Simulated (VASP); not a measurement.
# AlTlTe2 (Fd-3m) in VASP: notebook

Runs on AlTlTe2. Level: PBE. Tasks: single point, relaxation of cell and atoms.

Program: VASP 6.6.1. These are calculated values, not measurements. Logs are shortened: lines on timing, memory, paths and dates and some standing lists are left out, and cuts for length are marked.

## 1. The cell of the first run

The structure is cubic, space group Fd-3m (No. 227). The conventional cell has a = 11.777 Å, b = 11.777 Å, c = 11.777 Å, α = 90.00°, β = 90.00°, γ = 90.00°. Within 3.4 Å of Al (site symmetry -43m) lie 4 Te at 2.55 Å. Within 3.4 Å of Te (site symmetry -3m) lie 2 Al at 2.55 Å.

## 2. Single point, PBE

The input, INCAR:

```
SYSTEM = AlTlTe2
PREC     = Accurate       ! precision mode
ENCUT    = 520            ! plane-wave cutoff, eV
EDIFF    = 1E-6           ! SCF threshold, eV
ISMEAR   = 0              ! smearing method
SIGMA    = 0.03           ! smearing width, eV
LREAL    = .FALSE.        ! projectors in reciprocal space
LASPH    = .TRUE.         ! aspherical terms in the spheres
NELM     = 80             ! most SCF steps
ALGO     = Normal         ! electronic algorithm
ISIF     = 2              ! what is computed and relaxed
LWAVE    = .FALSE.        ! write WAVECAR
LCHARG   = .FALSE.        ! write CHGCAR
GGA      = PE             ! functional
NBANDS   = 38             ! bands
```

The input, KPOINTS:

```
Automatic mesh
0
G
  4 4 4
  0 0 0
```

The input, POSCAR:

```
AlTlTe2
1.0
    0.0000000000      5.8883097208      5.8883097208
    5.8883097208      0.0000000000      5.8883097208
    5.8883097208      5.8883097208      0.0000000000
Tl Al Te
2 2 4
Direct
    0.7500000000      0.7500000000      0.7500000000
    0.5000000000      0.5000000000      0.5000000000
    0.0000000000      0.0000000000      0.0000000000
    0.2500000000      0.2500000000      0.2500000000
    0.1250000000      0.1250000000      0.6250000000
    0.1250000000      0.6250000000      0.1250000000
    0.1250000000      0.1250000000      0.1250000000
    0.6250000000      0.1250000000      0.1250000000
```

Potentials or basis: VASP PAW PBE potentials, release 64 (Tl_d, Al, Te).

On the command line:

```console
> cat potpaw_PBE.64/Tl_d/POTCAR potpaw_PBE.64/Al/POTCAR potpaw_PBE.64/Te/POTCAR > POTCAR
> mpirun -np 1 vasp_std > vasp.out
```

OUTCAR:

```text
SYSTEM = AlTlTe2
   PREC = Accurate
   ENCUT = 520
   EDIFF = 1E-6
   ISMEAR = 0
   LREAL = .FALSE.
   LASPH = .TRUE.
   NELM = 80
   ISIF = 2
   GGA = PE

 ion  position               nearest neighbor table
   1  0.750  0.750  0.750-
   2  0.500  0.500  0.500-
   3  0.000  0.000  0.000-   7 2.55   6 2.55   5 2.55   8 2.55
   4  0.250  0.250  0.250-   7 2.55   6 2.55   5 2.55   8 2.55
   5  0.125  0.125  0.625-   3 2.55   4 2.55
   6  0.125  0.625  0.125-   3 2.55   4 2.55
   7  0.125  0.125  0.125-   3 2.55   4 2.55
   8  0.625  0.125  0.125-   3 2.55   4 2.55

  LATTYP: Found a face centered cubic cell.
 ALAT       =    11.7766194416

  Lattice vectors:

 A1 = (   0.0000000000,   5.8883097208,   5.8883097208)
 A2 = (   5.8883097208,   0.0000000000,   5.8883097208)
 A3 = (   5.8883097208,   5.8883097208,   0.0000000000)

Analysis of symmetry for initial positions (statically):
=====================================================================
 Subroutine PRICEL returns:
 Original cell was already a primitive cell.

 Routine SETGRP: Setting up the symmetry group for a
 face centered cubic supercell.

 Subroutine GETGRP returns: Found 48 space group operations
 (whereof 24 operations were pure point group operations)
 out of a pool of 48 trial point group operations.

The static configuration has the point symmetry T_d .
 The point group associated with its full space group is O_h .

Analysis of symmetry for dynamics (positions and initial velocities):
=====================================================================
 Subroutine PRICEL returns:
 Original cell was already a primitive cell.

 Routine SETGRP: Setting up the symmetry group for a
 face centered cubic supercell.

 Subroutine GETGRP returns: Found 48 space group operations
 (whereof 24 operations were pure point group operations)
 out of a pool of 48 trial point group operations.

The dynamic configuration has the point symmetry T_d .
 The point group associated with its full space group is O_h .

 Subroutine INISYM returns: Found 48 space group operations
 (whereof 24 operations are pure point group operations),
 and found     1 'primitive' translations

----------------------------------------------------------------------------------------

                                     Primitive cell

  volume of cell :     408.3212

  direct lattice vectors                    reciprocal lattice vectors
     0.000000000  5.888309721  5.888309721    -0.084914012  0.084914012  0.084914012
     5.888309721  0.000000000  5.888309721     0.084914012 -0.084914012  0.084914012
     5.888309721  5.888309721  0.000000000     0.084914012  0.084914012 -0.084914012

  length of vectors
     8.327327467  8.327327467  8.327327467     0.147075382  0.147075382  0.147075382

  position of ions in fractional coordinates (direct lattice)
     0.750000000  0.750000000  0.750000000
     0.500000000  0.500000000  0.500000000
     0.000000000  0.000000000  0.000000000
     0.250000000  0.250000000  0.250000000
     0.125000000  0.125000000  0.625000000
     0.125000000  0.625000000  0.125000000
     0.125000000  0.125000000  0.125000000
     0.625000000  0.125000000  0.125000000

  ion indices of the primitive-cell ions
   primitive index   ion index
                 1           1
                 2           2
                 3           3
                 4           4
                 5           5
                 6           6
                 7           7
                 8           8

----------------------------------------------------------------------------------------

 KPOINTS: Automatic mesh

Automatic generation of k-mesh.
 Grid dimensions read from file:
 generate k-points for:    4    4    4

 Generating k-lattice:

  Cartesian coordinates                     Fractional coordinates (reciprocal lattice)
    -0.021228503  0.021228503  0.021228503     0.250000000  0.000000000  0.000000000
     0.021228503 -0.021228503  0.021228503     0.000000000  0.250000000  0.000000000
     0.021228503  0.021228503 -0.021228503     0.000000000  0.000000000  0.250000000

  Length of vectors
     0.036768846  0.036768846  0.036768846

  Shift w.r.t. Gamma in fractional coordinates (k-lattice)
     0.000000000  0.000000000  0.000000000

 Subroutine IBZKPT returns following result:
 ===========================================

 Found      8 irreducible k-points:

 Following reciprocal coordinates:
            Coordinates               Weight
  0.000000  0.000000  0.000000      1.000000
  0.250000  0.000000  0.000000      8.000000
  0.500000  0.000000  0.000000      4.000000
  0.250000  0.250000  0.000000      6.000000
  0.500000  0.250000  0.000000     24.000000
 -0.250000  0.250000  0.000000     12.000000
  0.500000  0.500000  0.000000      3.000000
 -0.250000  0.500000  0.250000      6.000000
   k-points           NKPTS =      8   k-points in BZ     NKDIM =      8   number of bands    NBANDS=     38
   number of dos      NEDOS =    301   number of ions     NIONS =      8
   total plane-waves  NPLWV = 262144
   dimension x,y,z NGX =    64 NGY =   64 NGZ =   64
   dimension x,y,z NGXF=   128 NGYF=  128 NGZF=  128
   ions per type =               2   2   4
   NGX,Y,Z   is equivalent  to a cutoff of  12.78, 12.78, 12.78 a.u.
   NGXF,Y,Z  is equivalent  to a cutoff of  25.55, 25.55, 25.55 a.u.
 SYSTEM =  AlTlTe2
   PREC   = accura    normal or accurate (medium, high low for compatibility)
   ISTART =      0    job   : 0-new  1-cont  2-samecut
   ICHARG =      2    charge: 1-file 2-atom 10-const
   ISPIN  =      1    spin polarized calculation?
   LNONCOLLINEAR =      F non collinear calculations
   LSORBIT =      F    spin-orbit coupling
   LASPH  =      T    aspherical Exc in radial PAW
   ENCUT  =  520.0 eV  38.22 Ry    6.18 a.u.  15.48 15.48 15.48*2*pi/ulx,y,z
   NELM   =     80;   NELMIN=  2; NELMDL= -5     # of ELM steps
   EDIFF  = 0.1E-05   stopping-criterion for ELM
   LREAL  =      F    real-space projection
   EDIFFG = 0.1E-04   stopping-criterion for IOM
   NSW    =      0    number of steps for IOM
   IBRION =     -1    ionic relax: 0-MD 1-quasi-New 2-CG
   NFREE  =      0    steps in history (QN), initial steepest desc. (CG)
   ISIF   =      2    stress and relaxation
   ISYM   =      2    0-nonsym 1-usesym 2-fastsym
   POTIM  = 0.5000    time-step for ionic-motion
   TEBEG  =    0.0;   TEEND  =   0.0 temperature during run
   PSTRESS=    0.0 pullay stress
   NELECT =      56.0000    total number of electrons
   NUPDOWN=      -1.0000    fix difference up-down
   EMIN   =  10.00;   EMAX   =-10.00  energy-range for DOS
   EFERMI =   0.00;   METHOD = LEGACY
   ISMEAR =     0;   SIGMA  =   0.03  broadening in eV -4-tet -1-fermi 0-gaus
   EFERMI_NEDOS =   21; number of points for ismear=-14 and -15
   IALGO  =     38    algorithm
   IMIX   =      4    mixing-type and parameters
     AMIX     =   0.40;   BMIX     =  1.00
     AMIX_MAG =   1.60;   BMIX_MAG =  1.00
  volume/ion in A,a.u.               =      51.04       344.44
  Fermi-wavevector in a.u.,A,eV,Ry     =   0.844248  1.595398  9.697623  0.712755
  Thomas-Fermi vector in A             =   1.959246
   LORBIT       =      0    0 simple, 1 ext, 2 COOP (PROOUT), +10 PAW based schemes
   GGA     = PE    functional components
   LHFCALC =     F    Hartree Fock is set to
   AEXX    =    0.0000 exact exchange contribution
   IVDW    =     0    specifies the selected vdW correction
   LEPSILON=     F    determine dielectric tensor
   LRPA    =     F    only Hartree local field effects (RPA)
 non-spin polarized calculation
 Gauss-broadening in eV      SIGMA  =   0.03
  energy-cutoff  :      520.00
  volume of cell :      408.32
 maximum number of plane-waves:     11005
 NGX is ok and might be reduce to    64
   NGX = 31   NGY = 31   NGZ = 31

 number of electron      55.9999996 magnetization

 Free energy of the ion-electron system (eV)
  ---------------------------------------------------
  ext. energy  EPLUGINS =         0.00000000
  ---------------------------------------------------
  free energy    TOTEN  =       -23.40821182 eV

  energy without entropy =      -23.40693475  energy(sigma->0) =      -23.40757328

 E-fermi :   1.8347     XC(G=0):  -6.7741

 val. band max:        1.8060920950   @ k =   0.5000   0.0000   0.0000
 cond. band min:       1.9679521768   @ k =   0.2500   0.0000   0.0000
 fundamental gap:      0.1618600819
 Fermi energy:         1.8347191223

 k-point     1 :       0.0000    0.0000    0.0000
  band No.  band energies     occupation
      1     -11.1808      2.00000
      2     -11.1808      2.00000
      3     -11.1808      2.00000
      4     -11.1755      2.00000
      5     -11.1755      2.00000
      6     -11.1746      2.00000
[... 30 lines left out ...]
     37       4.2667      0.00000
     38       4.2667      0.00000

 k-point     2 :       0.2500    0.0000    0.0000
  band No.  band energies     occupation
      1     -11.1810      2.00000
      2     -11.1810      2.00000
      3     -11.1804      2.00000
      4     -11.1753      2.00000
      5     -11.1753      2.00000
      6     -11.1751      2.00000
[... 30 lines left out ...]
     37       4.7134      0.00000
     38       4.7134      0.00000

 k-point     3 :       0.5000    0.0000    0.0000
  band No.  band energies     occupation
      1     -11.1812      2.00000
      2     -11.1812      2.00000
      3     -11.1801      2.00000
      4     -11.1755      2.00000
      5     -11.1753      2.00000
      6     -11.1753      2.00000
[... 30 lines left out ...]
     37       5.0468      0.00000
[... 125 lines left out ...]
 k-point     7 :       0.5000    0.5000    0.0000
  band No.  band energies     occupation
      1     -11.1815      2.00000
      2     -11.1815      2.00000
      3     -11.1782      2.00000
      4     -11.1782      2.00000
      5     -11.1738      2.00000
      6     -11.1738      2.00000
[... 30 lines left out ...]
     37       6.3641      0.00000
     38       6.3642      0.00000

 k-point     8 :      -0.2500    0.5000    0.2500
  band No.  band energies     occupation
      1     -11.1816      2.00000
      2     -11.1816      2.00000
      3     -11.1778      2.00000
      4     -11.1778      2.00000
      5     -11.1746      2.00000
      6     -11.1746      2.00000
[... 30 lines left out ...]
     37       6.0000      0.00000
     38       6.0000      0.00000

------------------------ aborting loop because EDIFF is reached ----------------------------------------

  FORCE on cell =-STRESS in cart. coord.  units (eV):
  Direction    XX          YY          ZZ          XY          YZ          ZX
  --------------------------------------------------------------------------------------
  -------------------------------------------------------------------------------------
  Total        0.1190423      0.1190423      0.1190423     -0.0000000     -0.0000000      0.0000000
  in kB        0.4671003      0.4671003      0.4671003     -0.0000000     -0.0000000      0.0000000
  external PRESSURE =       0.4671003 kB  Pullay stress =       0.0000000 kB

 VOLUME and BASIS-vectors are now :
 -----------------------------------------------------------------------------
  energy-cutoff  :      520.00
  volume of cell :      408.32
      direct lattice vectors                 reciprocal lattice vectors
     0.000000000  5.888309721  5.888309721    -0.084914012  0.084914012  0.084914012
     5.888309721  0.000000000  5.888309721     0.084914012 -0.084914012  0.084914012
     5.888309721  5.888309721  0.000000000     0.084914012  0.084914012 -0.084914012

 POSITION                                       TOTAL-FORCE (eV/Angst)
 -----------------------------------------------------------------------------------
      8.83246      8.83246      8.83246        -0.000000     -0.000000      0.000000
      5.88831      5.88831      5.88831         0.000000     -0.000000     -0.000000
      0.00000      0.00000      0.00000        -0.000000     -0.000000     -0.000000
      2.94415      2.94415      2.94415         0.000000      0.000000      0.000000
      4.41623      4.41623      1.47208        -0.000000     -0.000000      0.000000
      4.41623      1.47208      4.41623        -0.000000     -0.000000      0.000000
      1.47208      1.47208      1.47208        -0.000000     -0.000000      0.000000
      1.47208      4.41623      4.41623        -0.000000     -0.000000      0.000000
 -----------------------------------------------------------------------------------
    total drift:                               -0.000000      0.000000     -0.000000

  FREE ENERGIE OF THE ION-ELECTRON SYSTEM (eV)
  ---------------------------------------------------
  free  energy   TOTEN  =       -23.4082118160 eV

  energy  without entropy=      -23.4069347457  energy(sigma->0) =      -23.40757328
```

Wall time 3.6 min (1 thread of Intel Xeon Platinum 8259CL at 2.50GHz (Skylake/Cascade Lake), shared host); peak memory 0.63 GiB.

What came out:

| Quantity | Value |
| --- | --- |
| Free energy | -23.4082 eV |
| Pressure | 0.0 GPa |
| Band gap on the k mesh | zero (bands 28 and 29 overlap by 0.01 eV) |

Caveat: spin-orbit coupling is left out, which moves the levels of the heavy elements.

## 3. Relaxation of cell and atoms, PBE

This run uses another cell than the first one, of 18.38 Å³/atom.

The input, INCAR:

```
ALGO = Normal ; EDIFF = 1E-7
EDIFFG = -0.02 ; ENCUT = 600
GGA = PE ; IBRION = 2
ISIF = 3 ; ISMEAR = 0
LASPH = T ; LCHARG = F
LREAL = F ; LWAVE = F
NELM = 100 ; NSW = 80
PREC = Accurate ; SIGMA = 0.03
```

The input, KPOINTS:

```
k-points
0
Gamma
  4 4 4
```

POSCAR: that of step 2 with these lines changed.

```diff
@@ -2,5 +2,5 @@
 1.0
-    0.0000000000      5.8883097208      5.8883097208
-    5.8883097208      0.0000000000      5.8883097208
-    5.8883097208      5.8883097208      0.0000000000
+    0.0000000000      4.1896072458      4.1896072458
+    4.1896072458      0.0000000000      4.1896072458
+    4.1896072458      4.1896072458      0.0000000000
 Tl Al Te
```

Potentials or basis: VASP PAW PBE potentials, release 64 (Tl_d, Al, Te).

On the command line:

```console
> cat potpaw_PBE.64/Tl_d/POTCAR potpaw_PBE.64/Al/POTCAR potpaw_PBE.64/Te/POTCAR > POTCAR
> mpirun -np 1 vasp_std > vasp.out
```

It took 8 min on 1 thread of Intel Xeon Platinum 8259CL at 2.50GHz (Skylake/Cascade Lake), shared host; peak memory 0.35 GiB.

It converged, with:

```
Free energy                           : -23.2955 eV
Relaxed volume                        : 50.99 Å³/atom
Relaxed cell                          : a = 8.325 Å, b = 8.325 Å, c = 8.325 Å, α = 60.00°, β = 60.00°, γ = 60.00°
Space group after relaxing (to 0.1 Å) : Fd-3m (No. 227)
Energy gained by relaxing             : 7162.0 meV/atom
Ionic steps                           : 7
Pressure after relaxing               : 0.0 GPa
Band gap on the k mesh                : zero (bands 28 and 29 overlap by 0.01 eV)
```

The path:
```csv
step,energy change (eV),largest force (eV/Å),pressure (GPa),volume (Å³)
1,0.0000,0.0000,164.73,147.08
2,-41.7389,0.0000,-7.58,1027.91
3,-57.1563,0.0000,-1.09,442.44
4,-57.2071,0.0000,-0.92,434.33
5,-57.2792,0.0000,0.54,397.03
6,-57.2954,0.0000,-0.11,409.82
7,-57.2962,0.0000,-0.02,407.94
```

Final structure:
```xyz
8
Lattice="0.0000 5.8865 5.8865 5.8865 0.0000 5.8865 5.8865 5.8865 0.0000" Properties=species:S:1:pos:R:3 pbc="T T T"
Tl    8.8297    8.8297    8.8297
Tl    5.8865    5.8865    5.8865
Al   11.7729   11.7729   11.7729
Al    2.9432    2.9432    2.9432
Te    4.4148    4.4148    1.4716
Te    4.4148    1.4716    4.4148
Te    1.4716    1.4716    1.4716
Te    1.4716    4.4148    4.4148
```

Levels at points of the mesh, in eV from the Fermi level:
| k point | band 26 | band 27 | band 28 | band 29 | band 30 | band 31 |
| --- | --- | --- | --- | --- | --- | --- |
| (0.00, 0.00, 0.00) | -0.82 | -0.04 | -0.04 | -0.04 | 0.44 | 0.44 |
| (0.50, 0.00, 0.00) | -0.61 | -0.61 | -0.03 | 0.34 | 0.72 | 0.93 |
| (0.50, 0.50, 0.00) | -1.06 | -0.39 | -0.39 | 0.86 | 0.86 | 0.95 |

Caveat: the volume moved by over 15 % at a fixed basis, so the end points are rough; spin-orbit coupling is left out, which moves the levels of the heavy elements.

The gap in the log of VASP goes by the Fermi energy; the results here count the filled bands.